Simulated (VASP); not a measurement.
Given:

```
SnGe62
1.0
   11.56740     0.00000     0.00000
    0.00000    11.56740     0.00000
    0.00000     0.00000    11.56740
Ge Sn
62 1
Cartesian
  5.78370   0.00000   0.00000
  7.22962   1.44592   1.44592
  8.67555   2.89185   0.00000
 10.12147   4.33777   1.44592
  8.67555   0.00000   2.89185
 10.12147   1.44592   4.33777
  0.00000   0.00000   0.00000
  1.44592   1.44592   1.44592
  2.89185   2.89185   0.00000
  4.33777   4.33777   1.44592
  5.78370   5.78370   0.00000
  7.22962   7.22962   1.44592
  8.67555   8.67555   0.00000
 10.12147  10.12147   1.44592
  2.89185   0.00000   2.89185
  4.33777   1.44592   4.33777
  5.82625   2.88037   2.87089
  8.68748   5.78041   2.86684
 10.12147   7.22962   4.33777
  5.78370   0.00000   5.78370
  7.22962   1.44592   7.22962
  8.67966   2.93867   5.79226
 10.12147   4.33777   7.22962
  8.67555   0.00000   8.67555
 10.12147   1.44592  10.12147
  0.00000   5.78370   0.00000
  1.44592   7.22962   1.44592
  2.89185   8.67555   0.00000
  4.33777  10.12147   1.44592
  0.00000   2.89185   2.89185
  1.44592   4.33777   4.33777
  2.89185   5.78370   2.89185
  4.33777   7.22962   4.33777
  5.78370   8.67555   2.89185
  7.22962  10.12147   4.33777
  0.00000   0.00000   5.78370
  1.44592   1.44592   7.22962
  2.89185   2.89185   5.78370
  4.33777   4.33777   7.22962
  7.22962   7.22962   7.22962
  8.67555   8.67555   5.78370
 10.12147  10.12147   7.22962
  2.89185   0.00000   8.67555
  4.33777   1.44592  10.12147
  5.78370   2.89185   8.67555
  7.22962   4.33777  10.12147
  8.67555   5.78370   8.67555
 10.12147   7.22962  10.12147
  0.00000   8.67555   2.89185
  1.44592  10.12147   4.33777
  0.00000   5.78370   5.78370
  1.44592   7.22962   7.22962
  2.89185   8.67555   5.78370
  4.33777  10.12147   7.22962
  0.00000   2.89185   8.67555
  1.44592   4.33777  10.12147
  2.89185   5.78370   8.67555
  4.33777   7.22962  10.12147
  5.78370   8.67555   8.67555
  7.22962  10.12147  10.12147
  0.00000   8.67555   8.67555
  1.44592  10.12147  10.12147
  5.81724   5.75052   5.82504
```
Cell charge -1.

These are PBE GGA, VASP's PBE PAW potentials (set 64) (plane waves; VASP) values and carry that method's errors. Numerical set-up: PREC = Normal, LREAL = Auto, ISYM = 0, NELECT = 253.0, EDIFF = 1E-5, 400 eV cut-off, 1×1×1 Γ-centred mesh, Gaussian smearing of 0.050 eV, potentials Ge Sn. Starting moments (MAGMOM): 63*0.0476. The cell's moment is fixed at 3 μB (NUPDOWN = 3). This is a forced high-spin state, probably not the ground state: its highest filled spin-up level (3.15 eV) lies above the lowest empty spin-down level (2.91 eV). The relaxed geometry and energy gain belong to this state.

The cell is charged, with a uniform compensating background. The supercell is sampled at Γ alone, which is coarse: total energies, pressure and levels can be off, energies of defects by several tenths of an eV.

Problem. The ions are relaxed. Give the cell that the relaxation ends in.

Solution. 
```
SnGe62
1.0
   11.56740     0.00000     0.00000
    0.00000    11.56740     0.00000
    0.00000     0.00000    11.56740
Ge Sn
62 1
Direct
  0.49994   0.00112   0.00126
  0.62269   0.13093   0.13097
  0.74827   0.25180   0.00289
  0.86911   0.37744   0.13094
  0.74830   0.00289   0.25193
  0.86901   0.13113   0.37754
  0.00002   0.00010   0.00002
  0.12214   0.12646   0.12644
  0.24996   0.24770   0.00075
  0.37575   0.37558   0.12568
  0.50048   0.49981   0.00025
  0.62468   0.62450   0.12575
  0.75252   0.75015   0.00069
  0.87377   0.87794   0.12640
  0.24984   0.00064   0.24773
  0.37574   0.12580   0.37530
  0.50324   0.26177   0.26150
  0.73831   0.49685   0.26152
  0.87428   0.62438   0.37525
  0.50049   0.00046   0.49962
  0.62462   0.12584   0.62451
  0.73840   0.26188   0.49708
  0.87443   0.37557   0.62445
  0.75242   0.00066   0.75009
  0.87369   0.12645   0.87773
  0.99895   0.50018   0.00128
  0.12435   0.62625   0.12375
  0.25059   0.74944   0.99777
  0.37377   0.87575   0.12368
  0.99717   0.25188   0.25195
  0.12494   0.37538   0.37536
  0.24836   0.49983   0.24741
  0.37574   0.62432   0.36777
  0.50022   0.75174   0.24743
  0.62473   0.87519   0.37538
  0.99880   0.00120   0.50030
  0.12433   0.12361   0.62630
  0.24834   0.24723   0.49974
  0.37562   0.36763   0.62433
  0.63251   0.62432   0.62437
  0.75284   0.75169   0.49974
  0.87636   0.87573   0.62629
  0.25055   0.99778   0.74965
  0.37381   0.12358   0.87597
  0.50013   0.24731   0.75186
  0.62474   0.37533   0.87517
  0.75290   0.49986   0.75187
  0.87654   0.62627   0.87595
  0.99955   0.75020   0.24775
  0.12493   0.87513   0.37463
  0.99977   0.49976   0.49953
  0.12582   0.62387   0.62380
  0.25249   0.74776   0.49975
  0.37646   0.87430   0.62387
  0.99950   0.24768   0.75013
  0.12496   0.37439   0.87518
  0.25225   0.49968   0.74774
  0.37632   0.62383   0.87409
  0.50065   0.74782   0.74778
  0.62585   0.87515   0.87521
  0.00230   0.74961   0.74964
  0.12477   0.87530   0.87538
  0.52896   0.47108   0.47122
```
Cell charge -1. The cell ends with 3.00 μB, on the first 30 sites 0.02 0.03 0.04 0.03 0.04 0.03 0.02 0.04 0.03 0.04 0.02 0.04 0.03 0.04 0.03 0.04 0.04 0.04 0.04 0.02 0.04 0.04 0.04 0.03 0.04 0.02 0.03 0.04 0.03 0.04 μB.

Problem. How much energy does the relaxation gain?

Solution. The energy (σ→0) changes by -9.3 meV/atom, in 18 ionic steps.

The cell is a supercell with a defect, built from Ge (diamond): Sn_Ge-vac_Ge, charge -1.
